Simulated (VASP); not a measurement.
# PdPtSe2S2 (1T-PdSSe under 1T-PtSSe, AB) in VASP: further runs

Runs on PdPtSe2S2 (1T-PdSSe under 1T-PtSSe, AB). Level: PBE+D3(BJ). Tasks: single point.

Program: VASP 6.6.1. These are calculated values, not measurements. Logs are shortened: lines on timing, memory, paths and dates and some standing lists are left out, and cuts for length are marked.

## (1) The cell of the first run

The cell holds a slab with vacuum, 6 atoms: a = 3.612 Å, b = 3.612 Å, c = 26.013 Å, α = 90.00°, β = 90.00°, γ = 120.00°.

## (2) Single point, PBE+D3(BJ)

Input file INCAR:

```
SYSTEM = PdPtSe2S2
PREC = Accurate
ENCUT = 520
EDIFF = 1E-6
ISMEAR = -1
SIGMA = 0.02585
LREAL = .FALSE.
LASPH = .TRUE.
NELM = 60
ALGO = Normal
ISIF = 2
LWAVE = .FALSE.
LCHARG = .FALSE.
LDIPOL = .TRUE.
IDIPOL = 3
DIPOL = 0.5 0.5 0.501
GGA = PE
IVDW = 12
EFIELD = 0.1
NBANDS = 31
```

Input file KPOINTS:

```
regular mesh
0
G
  12 12 1
  0 0 0
```

Input file POSCAR:

```
PdPtSe2S2
1.0
    3.6117361806      0.0000000000      0.0000000000
   -1.8058680903      3.1278552842      0.0000000000
    0.0000000000      0.0000000000     26.0132374543
Se Pd S Pt
2 1 2 1
Direct
    0.6666666667      0.3333333333      0.3460654118
    0.0000000000      0.0000000000      0.5546894217
    0.0000000000      0.0000000000      0.3984105606
    0.3333333333      0.6666666667      0.4451388848
    0.6666666667      0.3333333333      0.6539475955
    0.3333333333      0.6666666667      0.6067996183
```

Potentials or basis: VASP PAW PBE potentials, release 64 (Se, Pd, S, Pt).

Run with:

```console
cat potpaw_PBE.64/Se/POTCAR potpaw_PBE.64/Pd/POTCAR potpaw_PBE.64/S/POTCAR potpaw_PBE.64/Pt/POTCAR > POTCAR
mpirun -np 1 vasp_std > vasp.out
```

OUTCAR:

```text
SYSTEM = PdPtSe2S2
   PREC = Accurate
   ENCUT = 520
   EDIFF = 1E-6
   ISMEAR = -1
   LREAL = .FALSE.
   LASPH = .TRUE.
   NELM = 60
   ISIF = 2
   GGA = PE
   IVDW = 12
 IVDW          = 12

 ion  position               nearest neighbor table
   1  0.667  0.333  0.346-   3 2.49   3 2.49   3 2.49
   2  0.000  0.000  0.555-   6 2.49   6 2.49   6 2.49
   3  0.000  0.000  0.398-   4 2.41   4 2.41   4 2.41   1 2.49   1 2.49   1 2.49
   4  0.333  0.667  0.445-   3 2.41   3 2.41   3 2.41
   5  0.667  0.333  0.654-   6 2.42   6 2.42   6 2.42
   6  0.333  0.667  0.607-   5 2.42   5 2.42   5 2.42   2 2.49   2 2.49   2 2.49

  LATTYP: Found a hexagonal cell.
 ALAT       =     3.6117361806
 C/A-ratio  =     7.2024190455

  Lattice vectors:

 A1 = (   3.6117361806,   0.0000000000,   0.0000000000)
 A2 = (  -1.8058680903,   3.1278552842,   0.0000000000)
 A3 = (   0.0000000000,   0.0000000000,  26.0132374543)

Analysis of symmetry for initial positions (statically):
=====================================================================
 Subroutine PRICEL returns:
 Original cell was already a primitive cell.

 Routine SETGRP: Setting up the symmetry group for a
 hexagonal supercell.

 Subroutine GETGRP returns: Found  6 space group operations
 (whereof  6 operations were pure point group operations)
 out of a pool of 24 trial point group operations.

The static configuration has the point symmetry C_3v.

Analysis of symmetry for dynamics (positions and initial velocities):
=====================================================================
 An external electric field (EFIELD) may reduce the allowed symmetry operations
 Subroutine PRICEL returns:
 Original cell was already a primitive cell.

 Routine SETGRP: Setting up the symmetry group for a
 hexagonal supercell.

 Subroutine GETGRP returns: Found  6 space group operations
 (whereof  6 operations were pure point group operations)
 out of a pool of 24 trial point group operations.

The dynamic configuration has the point symmetry C_3v.

 Subroutine INISYM returns: Found  6 space group operations
 (whereof  6 operations are pure point group operations),
 and found     1 'primitive' translations

----------------------------------------------------------------------------------------

                                     Primitive cell

  volume of cell :     293.8712

  direct lattice vectors                    reciprocal lattice vectors
     3.611736181  0.000000000  0.000000000     0.276875151  0.159853943  0.000000000
    -1.805868090  3.127855284  0.000000000     0.000000000  0.319707886  0.000000000
     0.000000000  0.000000000 26.013237454     0.000000000  0.000000000  0.038441966

  length of vectors
     3.611736181  3.611736181 26.013237454     0.319707886  0.319707886  0.038441966

  position of ions in fractional coordinates (direct lattice)
     0.666666667  0.333333333  0.346065412
     0.000000000  0.000000000  0.554689422
     0.000000000  0.000000000  0.398410561
     0.333333333  0.666666667  0.445138885
     0.666666667  0.333333333  0.653947596
     0.333333333  0.666666667  0.606799618

  ion indices of the primitive-cell ions
   primitive index   ion index
                 1           1
                 2           2
                 3           3
                 4           4
                 5           5
                 6           6

----------------------------------------------------------------------------------------

 KPOINTS: regular mesh

Automatic generation of k-mesh.
 Grid dimensions read from file:
 generate k-points for:   12   12    1

 Generating k-lattice:

  Cartesian coordinates                     Fractional coordinates (reciprocal lattice)
     0.023072929  0.013321162  0.000000000     0.083333333 -0.000000000  0.000000000
     0.000000000  0.026642324  0.000000000     0.000000000  0.083333333  0.000000000
     0.000000000  0.000000000  0.038441966     0.000000000  0.000000000  1.000000000

  Length of vectors
     0.026642324  0.026642324  0.038441966

  Shift w.r.t. Gamma in fractional coordinates (k-lattice)
     0.000000000  0.000000000  0.000000000

 Subroutine IBZKPT returns following result:
 ===========================================

 Found     19 irreducible k-points:

 Following reciprocal coordinates:
            Coordinates               Weight
  0.000000  0.000000  0.000000      1.000000
  0.083333  0.000000  0.000000      6.000000
  0.166667  0.000000  0.000000      6.000000
  0.250000  0.000000  0.000000      6.000000
  0.333333  0.000000  0.000000      6.000000
  0.416667  0.000000  0.000000      6.000000
[... 11 lines left out ...]
  0.333333  0.250000  0.000000     12.000000
  0.333333  0.333333  0.000000      2.000000
   k-points           NKPTS =     19   k-points in BZ     NKDIM =     19   number of bands    NBANDS=     31
   number of dos      NEDOS =    301   number of ions     NIONS =      6
   total plane-waves  NPLWV = 153664
   dimension x,y,z NGX =    28 NGY =   28 NGZ =  196
   dimension x,y,z NGXF=    56 NGYF=   56 NGZF=  392
   ions per type =               2   1   2   1
   NGX,Y,Z   is equivalent  to a cutoff of  12.89, 12.89, 12.53 a.u.
   NGXF,Y,Z  is equivalent  to a cutoff of  25.78, 25.78, 25.05 a.u.
 SYSTEM =  PdPtSe2S2
   PREC   = accura    normal or accurate (medium, high low for compatibility)
   ISTART =      0    job   : 0-new  1-cont  2-samecut
   ICHARG =      2    charge: 1-file 2-atom 10-const
   ISPIN  =      1    spin polarized calculation?
   LNONCOLLINEAR =      F non collinear calculations
   LSORBIT =      F    spin-orbit coupling
   LASPH  =      T    aspherical Exc in radial PAW
   ENCUT  =  520.0 eV  38.22 Ry    6.18 a.u.   6.72  6.72 48.37*2*pi/ulx,y,z
   NELM   =     60;   NELMIN=  2; NELMDL= -5     # of ELM steps
   EDIFF  = 0.1E-05   stopping-criterion for ELM
   LREAL  =      F    real-space projection
   EDIFFG = 0.1E-04   stopping-criterion for IOM
   NSW    =      0    number of steps for IOM
   IBRION =     -1    ionic relax: 0-MD 1-quasi-New 2-CG
   NFREE  =      0    steps in history (QN), initial steepest desc. (CG)
   ISIF   =      2    stress and relaxation
   ISYM   =      2    0-nonsym 1-usesym 2-fastsym
   POTIM  = 0.5000    time-step for ionic-motion
   TEBEG  =    0.0;   TEEND  =   0.0 temperature during run
   PSTRESS=    0.0 pullay stress
   NELECT =      44.0000    total number of electrons
   NUPDOWN=      -1.0000    fix difference up-down
   EMIN   =  10.00;   EMAX   =-10.00  energy-range for DOS
   EFERMI =   0.00;   METHOD = LEGACY
   ISMEAR =    -1;   SIGMA  =   0.03  broadening in eV -4-tet -1-fermi 0-gaus
   EFERMI_NEDOS =   21; number of points for ismear=-14 and -15
   IALGO  =     38    algorithm
   IMIX   =      4    mixing-type and parameters
     AMIX     =   0.40;   BMIX     =  1.00
     AMIX_MAG =   1.60;   BMIX_MAG =  1.00
  volume/ion in A,a.u.               =      48.98       330.52
  Fermi-wavevector in a.u.,A,eV,Ry     =   0.869307  1.642753 10.281859  0.755695
  Thomas-Fermi vector in A             =   1.988111
   LORBIT       =      0    0 simple, 1 ext, 2 COOP (PROOUT), +10 PAW based schemes
   GGA     = PE    functional components
   LHFCALC =     F    Hartree Fock is set to
   AEXX    =    0.0000 exact exchange contribution
   IVDW    =    12    specifies the selected vdW correction
   LEPSILON=     F    determine dielectric tensor
   LRPA    =     F    only Hartree local field effects (RPA)
 non-spin polarized calculation
  energy-cutoff  :      520.00
  volume of cell :      293.87
 maximum number of plane-waves:      7957
 NGX is ok and might be reduce to    28
   NGX = 13   NGY = 13   NGZ = 97

 dipolmoment           0.000000      0.000000     -0.057979 electrons x Angstroem

 number of electron      44.0000003 magnetization

 dipolmoment           0.000000      0.000000      0.120574 electrons x Angstroem

 Free energy of the ion-electron system (eV)
  ---------------------------------------------------
  ext. energy  EPLUGINS =         0.00000000
  ---------------------------------------------------
  free energy    TOTEN  =       -28.21165980 eV

  energy without entropy =      -28.21164711  energy(sigma->0) =      -28.21165346

 E-fermi :  -0.7500     XC(G=0):  -4.7035

 val. band max:       -0.9615224046   @ k =   0.0833   0.0833   0.0000
 cond. band min:      -0.5361522509   @ k =   0.2500   0.2500   0.0000
 fundamental gap:      0.4253701537
 Fermi energy:        -0.7500134126

 k-point     1 :       0.0000    0.0000    0.0000
  band No.  band energies     occupation
      1     -15.4947      2.00000
      2     -15.1952      2.00000
      3     -13.6520      2.00000
      4     -13.3313      2.00000
      5      -6.8683      2.00000
      6      -6.6668      2.00000
[... 23 lines left out ...]
     30       4.5807      0.00000
     31       4.6602      0.00000

 k-point     2 :       0.0833    0.0000    0.0000
  band No.  band energies     occupation
      1     -15.4144      2.00000
      2     -15.1244      2.00000
      3     -13.6453      2.00000
      4     -13.3408      2.00000
      5      -6.8499      2.00000
      6      -6.6205      2.00000
[... 23 lines left out ...]
     30       4.8346      0.00000
     31       5.0144      0.00000

 k-point     3 :       0.1667    0.0000    0.0000
  band No.  band energies     occupation
      1     -15.1837      2.00000
      2     -14.9218      2.00000
      3     -13.6276      2.00000
      4     -13.3681      2.00000
      5      -6.8366      2.00000
      6      -6.5718      2.00000
[... 533 lines left out ...]
     30       6.8565      0.00000
     31       7.1417      0.00000

 k-point    19 :       0.3333    0.3333    0.0000
  band No.  band energies     occupation
      1     -13.8151      2.00000
      2     -13.7636      2.00000
      3     -13.4612      2.00000
      4     -13.4270      2.00000
      5      -6.7365      2.00000
      6      -6.5542      2.00000
[... 23 lines left out ...]
     30       6.9210      0.00000
     31       7.1947      0.00000

------------------------ aborting loop because EDIFF is reached ----------------------------------------

 vacuum level on the upper side and lower side of the slab       (xc-potential included)        -0.472         0.142

 Edisp (eV)   -2.05054

 E8    (eV) :    -0.8744

  FORCE on cell =-STRESS in cart. coord.  units (eV):
  Direction    XX          YY          ZZ          XY          YZ          ZX
  --------------------------------------------------------------------------------------
  -------------------------------------------------------------------------------------
  Total      -0.15629    -0.15629    -0.11741     0.00000     0.00000     0.00000
  in kB      -0.85206    -0.85206    -0.64012     0.00000     0.00000     0.00000
  external pressure =       -0.78 kB  Pullay stress =        0.00 kB

 VOLUME and BASIS-vectors are now :
 -----------------------------------------------------------------------------
  energy-cutoff  :      520.00
  volume of cell :      293.87
      direct lattice vectors                 reciprocal lattice vectors
     3.611736181  0.000000000  0.000000000     0.276875151  0.159853943  0.000000000
    -1.805868090  3.127855284  0.000000000     0.000000000  0.319707886  0.000000000
     0.000000000  0.000000000 26.013237454     0.000000000  0.000000000  0.038441966

 POSITION                                       TOTAL-FORCE (eV/Angst)
 -----------------------------------------------------------------------------------
      1.80587      1.04262      9.00228         0.000000     -0.000000     -0.001755
      0.00000      0.00000     14.42927         0.000000     -0.000000      0.002570
      0.00000      0.00000     10.36395        -0.000000     -0.000000      0.023719
     -0.00000      2.08524     11.57950        -0.000000     -0.000000     -0.022039
      1.80587      1.04262     17.01129        -0.000000      0.000000     -0.032666
     -0.00000      2.08524     15.78482         0.000000     -0.000000      0.030172
 -----------------------------------------------------------------------------------
    total drift:                               -0.000000      0.000000      0.000357

  FREE ENERGIE OF THE ION-ELECTRON SYSTEM (eV)
  ---------------------------------------------------
  free  energy   TOTEN  =       -30.2621976153 eV

  energy  without entropy=      -30.2621849291  energy(sigma->0) =      -30.26219127

 vacuum level on the upper side and lower side of the slab         4.073         4.673
```

Run time: 3.9 min. Hardware: 1 thread of AMD EPYC 9R45 (Zen 5), shared host; peak memory 0.5 GiB.

Results:

- Free energy: -30.2622 eV
- Largest force: 0.033 eV/Å
- Band gap on the k mesh: 0.43 eV, indirect (least direct gap 0.87 eV)
- Dispersion energy per atom: -0.342 eV

Forces in eV/Å, atoms in the order of the input:
```
Se   0.000  0.000 -0.002
Se   0.000  0.000  0.003
Pd   0.000  0.000  0.024
S    0.000  0.000 -0.022
S    0.000  0.000 -0.033
Pt   0.000  0.000  0.030
```

Caveat: spin-orbit coupling is left out, which moves the levels of the heavy elements.

## (3) Single point, PBE+D3(BJ)

Input file INCAR:

```
PREC = Accurate
ENCUT = 520
EDIFF = 1E-7
ISMEAR = -1
SIGMA = 0.02585
LREAL = F
LASPH = T
NELM = 80
ALGO = Normal
ISIF = 2
LWAVE = F
LCHARG = T
LDIPOL = T
IDIPOL = 3
DIPOL = 0.5 0.5 0.501
GGA = PE
IVDW = 12
LELF = T
LVHAR = T
LVACPOTAV = T
NBANDS = 31
```

Input file KPOINTS:

```
regular mesh
0
Gamma
  18 18 1
```

Input file POSCAR:

```
PdPtSe2S2
1.0
    3.6117361806      0.0000000000      0.0000000000
   -1.8058680903      3.1278552842      0.0000000000
    0.0000000000      0.0000000000     26.0132374543
Se Pd S Pt
2 1 2 1
Direct
    0.6666666667      0.3333333333      0.3459776975
    0.0000000000      0.0000000000      0.5547539169
    0.0000000000      0.0000000000      0.3983402400
    0.3333333333      0.6666666667      0.4450861252
    0.6666666667      0.3333333333      0.6540223025
    0.3333333333      0.6666666667      0.6068712106
```

Potentials or basis: VASP PAW PBE potentials, release 64 (Se, Pd, S, Pt).

Run with:

```console
cat potpaw_PBE.64/Se/POTCAR potpaw_PBE.64/Pd/POTCAR potpaw_PBE.64/S/POTCAR potpaw_PBE.64/Pt/POTCAR > POTCAR
mpirun -np 1 vasp_std > vasp.out
```

It took 7.7 min on 1 thread of AMD EPYC 9R45 (Zen 5), shared host; peak memory 0.63 GiB.

The run converged. Its results:

```yaml
Free_energy: -30.2532 eV
Largest_force: 0.036 eV/Å
Band_gap_on_the_k_mesh: 0.43 eV, indirect (least direct gap 0.85 eV)
Dispersion_energy_per_atom: -0.342 eV
```

Forces on the atoms (eV/Å):
```
Se   0.000  0.000  0.001
Se   0.000  0.000  0.003
Pd   0.000  0.000  0.025
S    0.000  0.000 -0.022
S    0.000  0.000 -0.036
Pt   0.000  0.000  0.029
```

Levels at points of the mesh, in eV from the valence-band top:
```tsv
k point	band 19	band 20	band 21	band 22	band 23	band 24	band 25	band 26
(0.00, 0.00, 0.00)	-0.57	-0.42	-0.42	-0.28	1.84	1.84	2.74	2.74
(0.50, 0.00, 0.00)	-2.27	-2.14	-2.00	-1.62	1.22	1.56	2.35	2.50
```

Caveat: spin-orbit coupling is left out, which moves the levels of the heavy elements.
